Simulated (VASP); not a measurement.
# Al32HO48F in VASP: further runs, part 2 of 2

VASP 6.6.1. Earlier steps stand in the parts before.

## 3. Single point, RPBE+D3(BJ)

INCAR reads:

```
PREC     = Accurate       # precision mode
ENCUT    = 400            # plane-wave cutoff, eV
EDIFF    = 1E-6           # SCF threshold, eV
ISMEAR   = 0              # smearing method
SIGMA    = 0.05           # smearing width, eV
LREAL    = Auto         
LASPH    = T              # aspherical terms in the spheres
NELM     = 80             # most SCF steps
ALGO     = Fast           # electronic algorithm
ISIF     = 2              # what is computed and relaxed
LWAVE    = F              # write WAVECAR
LCHARG   = F              # write CHGCAR
GGA      = RP             # functional
IVDW     = 12             # dispersion correction
NBANDS   = 243            # bands
ISYM     = 0            
LUSENCCL = F
```

KPOINTS reads:

```
regular mesh
0
Gamma
  1 1 1
```

POSCAR is that of step 2.

Potentials or basis: VASP PAW PBE potentials, release 64 (Al, O, F, H).

On the command line:

```console
$ cat potpaw_PBE.64/Al/POTCAR potpaw_PBE.64/O/POTCAR potpaw_PBE.64/F/POTCAR potpaw_PBE.64/H/POTCAR > POTCAR
$ mpirun -np 1 vasp_gam > vasp.out
```

It took 3.8 min on 1 × NVIDIA H100 80GB with 1 thread of AMD EPYC 7R13 (Zen 3), shared host; peak memory 1.9 GiB.

The run converged. Its results:

| Item | Value |
| --- | --- |
| Free energy | -619.0864 eV |
| Largest force | 7.217 eV/Å |
| Band gap on the k mesh | 0.48 eV, direct |
| Dispersion energy per atom | -0.780 eV |

Forces on the atoms (eV/Å):
```
Al  -0.019  0.017 -1.560
Al   0.007  0.002 -0.428
Al   0.015  0.018 -0.070
Al   0.012  0.000 -0.943
Al   0.036  0.040 -0.342
Al  -0.006 -0.001  7.214
Al   0.006 -0.007 -0.390
Al   0.025  0.016  0.230
Al   0.008  0.042 -1.504
Al  -0.036  0.000 -0.358
Al   0.012 -0.008 -0.085
Al   0.016 -0.026 -0.939
Al   0.007 -0.001 -0.369
Al   0.008  0.002  7.214
Al   0.016  0.005 -0.326
Al  -0.004 -0.013  0.223
Al   0.028 -0.023 -1.478
Al  -0.004  0.003 -0.371
Al  -0.019  0.012 -0.090
Al  -0.028  0.030 -0.889
Al  -0.015  0.022 -0.345
Al   0.002 -0.003  7.217
Al  -0.006 -0.006 -0.604
Al  -0.013  0.000  0.228
Al  -0.053  0.052 -1.514
Al   0.017 -0.053 -0.361
Al   0.004 -0.020 -0.102
Al  -0.018  0.036 -0.918
Al   0.032 -0.066 -0.325
Al  -0.006  0.008  7.208
Al  -0.007 -0.013 -0.176
Al  -0.010  0.005  0.130
O    1.913  0.576 -1.337
O   -1.460  1.374 -1.341
O   -0.427 -1.925 -1.335
O    0.039  0.019  0.003
O   -0.030  0.017  0.016
O   -0.021 -0.038  0.021
O    0.057  0.042  0.034
O   -0.076  0.015  0.033
O    0.002 -0.062  0.041
O   -0.024 -0.013  0.001
O    0.015 -0.011  0.006
O   -0.004  0.015  0.005
O    1.857  0.541 -1.304
O   -1.444  1.338 -1.317
O   -0.470 -1.896 -1.317
O    0.025 -0.003 -0.003
O   -0.020  0.036  0.019
O    0.003 -0.035  0.019
O    0.040  0.023  0.049
O   -0.065  0.011  0.037
O    0.013 -0.054  0.040
O   -0.020 -0.002  0.005
O    0.015 -0.017  0.005
O    0.001  0.021  0.006
O    1.887  0.596 -1.338
O   -1.436  1.362 -1.315
O   -0.461 -1.892 -1.311
O    0.033  0.005  0.017
O   -0.025  0.016  0.012
O   -0.039 -0.018  0.013
O    0.028  0.017 -0.009
O   -0.038  0.009  0.050
O    0.027 -0.065  0.071
O   -0.017 -0.009  0.004
O    0.023 -0.010  0.001
O    0.008  0.027 -0.006
O    1.888  0.539 -1.300
O   -1.432  1.339 -1.342
O   -0.431 -1.942 -1.356
O    0.039  0.006  0.017
O   -0.018  0.036  0.006
O   -0.007 -0.042  0.022
O    0.028  0.036  0.065
O   -0.029  0.002 -0.013
O    0.002 -0.116  0.052
O   -0.016 -0.015  0.005
O    0.016 -0.010  0.011
O   -0.002  0.025  0.005
F    0.012 -0.024  0.229
H    0.033  0.091 -0.153
```

Levels at points of the mesh, in eV from the valence-band top:
```tsv
k point	band 192	band 193	band 194	band 195	band 196	band 197	band 198	band 199	band 200	band 201
(0.00, 0.00, 0.00)	-0.40	-0.39	-0.38	0.00	0.00	0.48	0.91	0.91	0.91	3.84
```

Caveat: the PAW data sets were made with another functional, which shifts forces and pressure a little.
